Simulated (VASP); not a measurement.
# Mn3C (Pm-3m) in VASP: single point with PBE

Aim: the single point of Mn3C with PBE.

Program: VASP 6.6.1. These are calculated values, not measurements. Logs are shortened: lines on timing, memory, paths and dates and some standing lists are left out, and cuts for length are marked.

## (1) The cell of the first run

The structure is cubic, space group Pm-3m (No. 221). The conventional cell has a = 3.834 Å, b = 3.834 Å, c = 3.834 Å, α = 90.00°, β = 90.00°, γ = 90.00°. Within 2.5 Å of Mn (site symmetry 4/mmm) lie 2 C at 1.92 Å. C (site symmetry m-3m) has 6 Mn at 1.92 Å within 2.5 Å.

The cell was built from a structure type or drawn by symmetry, and may not be a known phase.

## (2) Single point, PBE, collinear spin, ferromagnetic start

Contents of INCAR:

```
SYSTEM = Mn3C
  PREC = Accurate
  ENCUT = 600
  EDIFF = 1E-6
  ISMEAR = 0
  SIGMA = 0.1
  LREAL = .False.
  LASPH = .True.
  NELM = 200
  ALGO = Normal
  ISIF = 2
  LWAVE = .False.
  LCHARG = .True.
  ISPIN = 2
  MAGMOM = 4 4 4 4 4 4 0 0
  LORBIT = 11
  LMAXMIX = 4
  GGA = PE
  LELF = .True.
  LVHAR = .True.
  NBANDS = 57
  GGA_COMPAT = .False.
```

Contents of KPOINTS:

```
regular mesh
0
Gamma
  4 4 4
  0 0 0
```

Contents of POSCAR:

```
Mn3C
1.0
    0.0000000000      3.8338406903      3.8338406903
    3.8338406903      0.0000000000      3.8338406903
    3.8338406903      3.8338406903      0.0000000000
Mn C
6 2
Direct
    0.7499914383      0.2500085617      0.2500085617
    0.2500085617      0.7499914383      0.2500085617
    0.2500085617      0.7499914383      0.7499914383
    0.7499914383      0.2500085617      0.7499914383
    0.2500085617      0.2500085617      0.7499914383
    0.7499914383      0.7499914383      0.2500085617
    0.0000000000      0.0000000000      0.0000000000
    0.5000000000      0.5000000000      0.5000000000
```

Potentials or basis: VASP PAW PBE potentials, release 64 (Mn_pv, C).

Run with:

```sh
$ cat potpaw_PBE.64/Mn_pv/POTCAR potpaw_PBE.64/C/POTCAR > POTCAR
$ mpirun -np 1 vasp_std > vasp.out
```

OUTCAR:

```text
SYSTEM = Mn3C
   PREC = Accurate
   ENCUT = 600
   EDIFF = 1E-6
   ISMEAR = 0
   LREAL = .False.
   LASPH = .True.
   NELM = 200
   ISIF = 2
   ISPIN = 2
   LORBIT = 11
   GGA = PE

 ion  position               nearest neighbor table
   1  0.750  0.250  0.250-   8 1.92   7 1.92   5 2.71   6 2.71   2 2.71   4 2.71   5 2.71   2 2.71
                             4 2.71   6 2.71
   2  0.250  0.750  0.250-   8 1.92   7 1.92   5 2.71   6 2.71   1 2.71   3 2.71   5 2.71   3 2.71
                             1 2.71   6 2.71
   3  0.250  0.750  0.750-   8 1.92   7 1.92   5 2.71   6 2.71   2 2.71   4 2.71   5 2.71   2 2.71
                             4 2.71   6 2.71
   4  0.750  0.250  0.750-   8 1.92   7 1.92   5 2.71   6 2.71   1 2.71   3 2.71   5 2.71   3 2.71
                             1 2.71   6 2.71
   5  0.250  0.250  0.750-   8 1.92   7 1.92   3 2.71   4 2.71   1 2.71   2 2.71   2 2.71   3 2.71
                             1 2.71   4 2.71
   6  0.750  0.750  0.250-   8 1.92   7 1.92   3 2.71   4 2.71   1 2.71   2 2.71   1 2.71   4 2.71
                             2 2.71   3 2.71
   7  0.000  0.000  0.000-   1 1.92   2 1.92   3 1.92   4 1.92   5 1.92   6 1.92
   8  0.500  0.500  0.500-   1 1.92   2 1.92   3 1.92   4 1.92   5 1.92   6 1.92

  LATTYP: Found a face centered cubic cell.
 ALAT       =     7.6676813806

  Lattice vectors:

 A1 = (   0.0000000000,   3.8338406903,   3.8338406903)
 A2 = (   3.8338406903,   0.0000000000,   3.8338406903)
 A3 = (   3.8338406903,   3.8338406903,   0.0000000000)

Analysis of symmetry for initial positions (statically):
=====================================================================
 Subroutine PRICEL returns:
 Original cell was already a primitive cell.

 Routine SETGRP: Setting up the symmetry group for a
 face centered cubic supercell.

 Subroutine GETGRP returns: Found 48 space group operations
 (whereof 48 operations were pure point group operations)
 out of a pool of 48 trial point group operations.

The static configuration has the point symmetry O_h .

Analysis of symmetry for dynamics (positions and initial velocities):
=====================================================================
 Subroutine PRICEL returns:
 Original cell was already a primitive cell.

 Routine SETGRP: Setting up the symmetry group for a
 face centered cubic supercell.

 Subroutine GETGRP returns: Found 48 space group operations
 (whereof 48 operations were pure point group operations)
 out of a pool of 48 trial point group operations.

The dynamic configuration has the point symmetry O_h .

Analysis of structural, dynamic, and magnetic symmetry:
=====================================================================
 Subroutine PRICEL returns:
 Original cell was already a primitive cell.

 Routine SETGRP: Setting up the symmetry group for a
 face centered cubic supercell.

 Subroutine GETGRP returns: Found 48 space group operations
 (whereof 48 operations were pure point group operations)
 out of a pool of 48 trial point group operations.

The overall configuration has the point symmetry O_h .

 Subroutine INISYM returns: Found 48 space group operations
 (whereof 48 operations are pure point group operations),
 and found     1 'primitive' translations

----------------------------------------------------------------------------------------

                                     Primitive cell

  volume of cell :     112.7021

  direct lattice vectors                    reciprocal lattice vectors
     0.000000000  3.833840690  3.833840690    -0.130417521  0.130417521  0.130417521
     3.833840690  0.000000000  3.833840690     0.130417521 -0.130417521  0.130417521
     3.833840690  3.833840690  0.000000000     0.130417521  0.130417521 -0.130417521

  length of vectors
     5.421869500  5.421869500  5.421869500     0.225889773  0.225889773  0.225889773

  position of ions in fractional coordinates (direct lattice)
     0.749991438  0.250008562  0.250008562
     0.250008562  0.749991438  0.250008562
     0.250008562  0.749991438  0.749991438
     0.749991438  0.250008562  0.749991438
     0.250008562  0.250008562  0.749991438
[... 47 lines left out ...]
  0.500000  0.250000  0.000000     24.000000
 -0.250000  0.250000  0.000000     12.000000
  0.500000  0.500000  0.000000      3.000000
 -0.250000  0.500000  0.250000      6.000000
   k-points           NKPTS =      8   k-points in BZ     NKDIM =      8   number of bands    NBANDS=     57
   number of dos      NEDOS =    301   number of ions     NIONS =      8
   total plane-waves  NPLWV = 110592
   dimension x,y,z NGX =    48 NGY =   48 NGZ =   48
   dimension x,y,z NGXF=    96 NGYF=   96 NGZF=   96
   ions per type =               6   2
   NGX,Y,Z   is equivalent  to a cutoff of  14.72, 14.72, 14.72 a.u.
   NGXF,Y,Z  is equivalent  to a cutoff of  29.44, 29.44, 29.44 a.u.
 SYSTEM =  Mn3C
   PREC   = accura    normal or accurate (medium, high low for compatibility)
   ISTART =      0    job   : 0-new  1-cont  2-samecut
   ICHARG =      2    charge: 1-file 2-atom 10-const
   ISPIN  =      2    spin polarized calculation?
   LNONCOLLINEAR =      F non collinear calculations
   LSORBIT =      F    spin-orbit coupling
   LASPH  =      T    aspherical Exc in radial PAW
   ENCUT  =  600.0 eV  44.10 Ry    6.64 a.u.  10.83 10.83 10.83*2*pi/ulx,y,z
   NELM   =    200;   NELMIN=  2; NELMDL= -5     # of ELM steps
   EDIFF  = 0.1E-05   stopping-criterion for ELM
   LREAL  =      F    real-space projection
[... 7 lines left out ...]
   TEBEG  =    0.0;   TEEND  =   0.0 temperature during run
   PSTRESS=    0.0 pullay stress
   NELECT =      86.0000    total number of electrons
   NUPDOWN=      -1.0000    fix difference up-down
   EMIN   =  10.00;   EMAX   =-10.00  energy-range for DOS
   EFERMI =   0.00;   METHOD = LEGACY
   ISMEAR =     0;   SIGMA  =   0.10  broadening in eV -4-tet -1-fermi 0-gaus
   EFERMI_NEDOS =   21; number of points for ismear=-14 and -15
   IALGO  =     38    algorithm
   IMIX   =      4    mixing-type and parameters
     AMIX     =   0.40;   BMIX     =  1.00
     AMIX_MAG =   1.60;   BMIX_MAG =  1.00
  volume/ion in A,a.u.               =      14.09        95.07
  Fermi-wavevector in a.u.,A,eV,Ry     =   1.495995  2.827021 30.449868  2.238002
  Thomas-Fermi vector in A             =   2.608069
   LORBIT       =     11    0 simple, 1 ext, 2 COOP (PROOUT), +10 PAW based schemes
   GGA     = PE    functional components
   LHFCALC =     F    Hartree Fock is set to
   AEXX    =    0.0000 exact exchange contribution
   IVDW    =     0    specifies the selected vdW correction
   LEPSILON=     F    determine dielectric tensor
   LRPA    =     F    only Hartree local field effects (RPA)
 spin polarized calculation
 Gauss-broadening in eV      SIGMA  =   0.10
  energy-cutoff  :      600.00
  volume of cell :      112.70
 maximum number of plane-waves:      3812
 NGX is ok and might be reduce to    48
   NGX = 21   NGY = 21   NGZ = 21

 number of electron      85.9999959 magnetization      14.9969781

 Free energy of the ion-electron system (eV)
  ---------------------------------------------------
  ext. energy  EPLUGINS =         0.00000000
  ---------------------------------------------------
  free energy    TOTEN  =       -67.34915722 eV

  energy without entropy =      -67.29600805  energy(sigma->0) =      -67.32258264

 E-fermi :   5.6140     XC(G=0): -11.3250

 val. band max:        5.6011711832   @ k =  -0.2500   0.2500   0.0000
 cond. band min:       5.6173350451   @ k =  -0.2500   0.2500   0.0000
 fundamental gap:      0.0161638619
 Fermi energy:         5.6140324543

 spin component 1

 k-point     1 :       0.0000    0.0000    0.0000
  band No.  band energies     occupation
      1     -43.5082      1.00000
      2     -43.4534      1.00000
      3     -43.4534      1.00000
      4     -43.4534      1.00000
      5     -43.4519      1.00000
      6     -43.4519      1.00000
[... 453 lines left out ...]
     54       7.0276      0.00000
     55       7.6972      0.00000
 Fermi energy:         5.6140324543

 spin component 2

 k-point     1 :       0.0000    0.0000    0.0000
  band No.  band energies     occupation
      1     -41.3564      1.00000
      2     -41.1398      1.00000
      3     -41.1398      1.00000
      4     -41.1398      1.00000
      5     -40.9992      1.00000
      6     -40.9992      1.00000
[... 453 lines left out ...]
     54       8.8777      0.00000
     55       9.0576      0.00000
 [bands above 55 left out]

------------------------ aborting loop because EDIFF is reached ----------------------------------------

  FORCE on cell =-STRESS in cart. coord.  units (eV):
  Direction    XX          YY          ZZ          XY          YZ          ZX
  --------------------------------------------------------------------------------------
  -------------------------------------------------------------------------------------
  Total        0.2559503      0.2559503      0.2559503      0.0000000     -0.0000000      0.0000000
  in kB        3.6385974      3.6385974      3.6385974      0.0000000     -0.0000000      0.0000000
  external PRESSURE =       3.6385974 kB  Pullay stress =       0.0000000 kB

 VOLUME and BASIS-vectors are now :
 -----------------------------------------------------------------------------
  energy-cutoff  :      600.00
  volume of cell :      112.70
      direct lattice vectors                 reciprocal lattice vectors
     0.000000000  3.833840690  3.833840690    -0.130417521  0.130417521  0.130417521
     3.833840690  0.000000000  3.833840690     0.130417521 -0.130417521  0.130417521
     3.833840690  3.833840690  0.000000000     0.130417521  0.130417521 -0.130417521

 POSITION                                       TOTAL-FORCE (eV/Angst)
 -----------------------------------------------------------------------------------
      1.91699      3.83384      3.83384        -0.002404     -0.000000      0.000000
      3.83384      1.91699      3.83384         0.000000     -0.002404      0.000000
      5.75070      3.83384      3.83384         0.002404     -0.000000      0.000000
      3.83384      5.75070      3.83384         0.000000      0.002404      0.000000
      3.83384      3.83384      1.91699         0.000000     -0.000000     -0.002404
      3.83384      3.83384      5.75070         0.000000     -0.000000      0.002404
      0.00000      0.00000      0.00000         0.000000     -0.000000      0.000000
      3.83384      3.83384      3.83384         0.000000     -0.000000      0.000000
 -----------------------------------------------------------------------------------
    total drift:                                0.000000      0.000000      0.000000

  FREE ENERGIE OF THE ION-ELECTRON SYSTEM (eV)
  ---------------------------------------------------
  free  energy   TOTEN  =       -67.3491572248 eV

  energy  without entropy=      -67.2960080526  energy(sigma->0) =      -67.32258264

 total charge

# of ion       s       p       d       tot
------------------------------------------
    1        0.339   6.322   5.102  11.763
    2        0.339   6.322   5.102  11.763
    3        0.339   6.322   5.102  11.763
    4        0.339   6.322   5.102  11.763
    5        0.339   6.322   5.102  11.763
    6        0.339   6.322   5.102  11.763
    7        0.903   1.621   0.000   2.524
    8        0.903   1.621   0.000   2.524
--------------------------------------------------
tot          3.840  41.173  30.615  75.629

 magnetization (x)

# of ion       s       p       d       tot
------------------------------------------
    1        0.008   0.013   2.461   2.482
    2        0.008   0.013   2.461   2.482
    3        0.008   0.013   2.461   2.482
    4        0.008   0.013   2.461   2.482
    5        0.008   0.013   2.461   2.482
    6        0.008   0.013   2.461   2.482
    7       -0.020  -0.147   0.000  -0.167
    8       -0.020  -0.147   0.000  -0.167
--------------------------------------------------
tot          0.009  -0.218  14.768  14.559
```

It took 2.6 min on 1 thread of Intel Xeon Platinum 8259CL at 2.50GHz (Skylake/Cascade Lake), shared host; peak memory 0.43 GiB.

What came out:

```yaml
Free_energy: -67.3492 eV
Pressure: 0.4 GPa
Net_moment: 15.00 μB per cell
Site_moments: Mn +2.48; C -0.17 μB
Valence_electrons_inside_the_program's_atomic_spheres: Mn 11.76; C 2.52
```
